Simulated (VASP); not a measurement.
Output of a VASP run:

File OSZICAR:
```
       N       E                     dE             d eps       ncg     rms          rms(c)
DAV:   1     0.332212821893E+04    0.33221E+04   -0.48968E+04 10432   0.518E+03
DAV:   2     0.101489070099E+04   -0.23072E+04   -0.20680E+04  9536   0.138E+03
DAV:   3     0.152920558856E+03   -0.86197E+03   -0.72532E+03  8600   0.468E+02
DAV:   4    -0.162850936550E+03   -0.31577E+03   -0.27114E+03  9616   0.212E+02
DAV:   5    -0.215829110849E+03   -0.52978E+02   -0.52237E+02 10172   0.103E+02    0.576E+02
DAV:   6    -0.203474469671E+03    0.12355E+02   -0.19433E+02 10816   0.109E+02    0.444E+02
DAV:   7    -0.200548583813E+03    0.29259E+01   -0.65013E+01 11080   0.962E+01    0.366E+02
DAV:   8    -0.204970539141E+03   -0.44220E+01   -0.17972E+01 10504   0.750E+01    0.638E+01
DAV:   9    -0.201191270932E+03    0.37793E+01   -0.71261E+00 10880   0.542E+01    0.155E+02
DAV:  10    -0.201469879788E+03   -0.27861E+00   -0.40635E+00 11312   0.129E+01    0.393E+01
DAV:  11    -0.201571356783E+03   -0.10148E+00   -0.12233E+00 11432   0.486E+00    0.154E+01
DAV:  12    -0.201603749267E+03   -0.32392E-01   -0.31626E-01 10184   0.577E+00    0.411E+00
DAV:  13    -0.201606062662E+03   -0.23134E-02   -0.23976E-02 11096   0.192E+00    0.146E+00
DAV:  14    -0.201607022192E+03   -0.95953E-03   -0.78047E-03 11096   0.551E-01    0.120E+00
DAV:  15    -0.201607728250E+03   -0.70606E-03   -0.38481E-03 10296   0.683E-01    0.168E+00
DAV:  16    -0.201607768597E+03   -0.40347E-04   -0.36388E-04 10760   0.293E-01    0.657E-01
DAV:  17    -0.201607800899E+03   -0.32302E-04   -0.30200E-04 11688   0.765E-02    0.498E-01
DAV:  18    -0.201607802548E+03   -0.16493E-05   -0.13483E-05  9032   0.241E-02    0.421E-01
DAV:  19    -0.201607804556E+03   -0.20084E-05   -0.12158E-06  5440   0.357E-02    0.204E-01
DAV:  20    -0.201607806391E+03   -0.18344E-05   -0.29431E-06  6040   0.341E-02    0.239E-02
DAV:  21    -0.201607807424E+03   -0.10335E-05   -0.57613E-06  6592   0.105E-02    0.286E-02
DAV:  22    -0.201607807734E+03   -0.30945E-06   -0.53228E-07  4120   0.877E-03
   1 F= -.20160781E+03 E0= -.20160781E+03  d E =-.452929E-12  mag=    28.0000
```

File OUTCAR:
```
------------------------ aborting loop because EDIFF is reached ----------------------------------------
  FORCE on cell =-STRESS in cart. coord.  units (eV):
  Direction    XX          YY          ZZ          XY          YZ          ZX
  --------------------------------------------------------------------------------------
  Total       -9.3326021     -8.5377684     -9.6254248      0.0000000      0.0000000      0.0000000
  in kB      -58.2005950    -53.2438001    -60.0267157      0.0000000      0.0000000      0.0000000
  external PRESSURE =     -57.1570369 kB  Pullay stress =       0.0000000 kB
  volume of cell :      256.91
      direct lattice vectors                 reciprocal lattice vectors
     5.796502000  0.000000000  0.000000000     0.172517839  0.000000000  0.000000000
     0.000000000  8.017502000  0.000000000     0.000000000  0.124727128  0.000000000
     0.000000000  0.000000000  5.528163000     0.000000000  0.000000000  0.180891917
  FREE ENERGIE OF THE ION-ELECTRON SYSTEM (eV)
  ---------------------------------------------------
  free  energy   TOTEN  =      -201.6078077339 eV

  energy  without entropy=     -201.6078077339  energy(sigma->0) =     -201.60780773

 total charge

# of ion       s       p       d       f       tot
--------------------------------------------------
    1        2.024   5.646   0.444   7.033  15.147
    2        2.024   5.646   0.444   7.033  15.147
    3        2.024   5.646   0.444   7.033  15.147
    4        2.024   5.646   0.444   7.033  15.147
    5        2.215   6.265   1.046   0.000   9.525
    6        2.215   6.265   1.046   0.000   9.525
    7        2.215   6.265   1.046   0.000   9.525
    8        2.215   6.265   1.046   0.000   9.525
    9        1.584   3.491   0.000   0.000   5.075
   10        1.584   3.491   0.000   0.000   5.075
   11        1.584   3.491   0.000   0.000   5.075
   12        1.584   3.491   0.000   0.000   5.075
   13        1.584   3.491   0.000   0.000   5.075
   14        1.584   3.491   0.000   0.000   5.075
   15        1.584   3.491   0.000   0.000   5.075
   16        1.584   3.491   0.000   0.000   5.075
   17        1.584   3.502   0.000   0.000   5.087
   18        1.584   3.502   0.000   0.000   5.087
   19        1.584   3.502   0.000   0.000   5.087
   20        1.584   3.502   0.000   0.000   5.087
--------------------------------------------------
tot         35.960  89.582   5.958  28.132 159.631

 magnetization (x)

# of ion       s       p       d       f       tot
--------------------------------------------------
    1       -0.007  -0.085   0.040   6.830   6.778
    2       -0.007  -0.085   0.040   6.830   6.778
    3       -0.007  -0.085   0.040   6.830   6.778
    4       -0.007  -0.085   0.040   6.830   6.778
    5        0.000   0.000   0.003   0.000   0.003
    6        0.000   0.000   0.003   0.000   0.003
    7        0.000   0.000   0.003   0.000   0.003
    8        0.000   0.000   0.003   0.000   0.003
    9       -0.000   0.001   0.000   0.000   0.000
   10       -0.000   0.001   0.000   0.000   0.000
   11       -0.000   0.001   0.000   0.000   0.000
   12       -0.000   0.001   0.000   0.000   0.000
   13       -0.000   0.001   0.000   0.000   0.000
   14       -0.000   0.001   0.000   0.000   0.000
   15       -0.000   0.001   0.000   0.000   0.000
   16       -0.000   0.001   0.000   0.000   0.000
   17       -0.001   0.003   0.000   0.000   0.003
   18       -0.001   0.003   0.000   0.000   0.003
   19       -0.001   0.003   0.000   0.000   0.003
   20       -0.001   0.003   0.000   0.000   0.003
--------------------------------------------------
...
```
(Selected blocks of OUTCAR.)

POSCAR:
```
GdScO3
1
    5.7965020000     0.0000000000     0.0000000000
    0.0000000000     8.0175020000     0.0000000000
    0.0000000000     0.0000000000     5.5281630000
Gd Sc O
4 4 12
Direct
  0.0603400000   0.7500000000   0.9811400000
  0.9396600000   0.2500000000   0.0188600000
  0.4396600000   0.2500000000   0.4811400000
  0.5603400000   0.7500000000   0.5188600000
  0.5000000000   0.5000000000   0.0000000000
  0.0000000000   0.5000000000   0.5000000000
  0.0000000000   0.0000000000   0.5000000000
  0.5000000000   0.0000000000   0.0000000000
  0.3038500000   0.5650200000   0.6935700000
  0.6961500000   0.4349800000   0.3064300000
  0.1961500000   0.4349800000   0.1935700000
  0.8038500000   0.5650200000   0.8064300000
  0.8038500000   0.9349800000   0.8064300000
  0.1961500000   0.0650200000   0.1935700000
  0.6961500000   0.0650200000   0.3064300000
  0.3038500000   0.9349800000   0.6935700000
  0.5516600000   0.2500000000   0.8762900000
  0.4483400000   0.7500000000   0.1237100000
  0.9483400000   0.7500000000   0.3762900000
  0.0516600000   0.2500000000   0.6237100000
```

### Question
Write an INCAR and KPOINTS that could have produced this output.

### Answer
One answer among several that fit: the input of the run itself, PBE GGA, plane waves, VASP's PBE PAW potentials (set 64).

KPOINTS:
```
K-points
0
Gamma
 3 3 4
```

INCAR:
```
ALGO = Normal
EDIFF = 1E-6
ENCUT = 400
GGA = PE
ISIF = 2
ISMEAR = -1
ISPIN = 2
LASPH = .TRUE.
LCHARG = .FALSE.
LMAXMIX = 6
LORBIT = 11
LREAL = Auto
LWAVE = .FALSE.
NELM = 100
PREC = Accurate
SIGMA = 0.01
SYSTEM = GdScO3
```

POTCAR, in this order: Gd Sc_sv O (PBE.64 set). Program: vasp_std. The INCAR's line for the spin-polarised start is left out here.

At this cut-off the stress carries a Pulay error, which pulls relaxed volumes low. The run has a spin-polarised start. Other spin orders were not tried in this run.

The structure comes from a computed database's GdScO3 entry; how it stands against other phases isn't given here. The cell was not relaxed at this level.
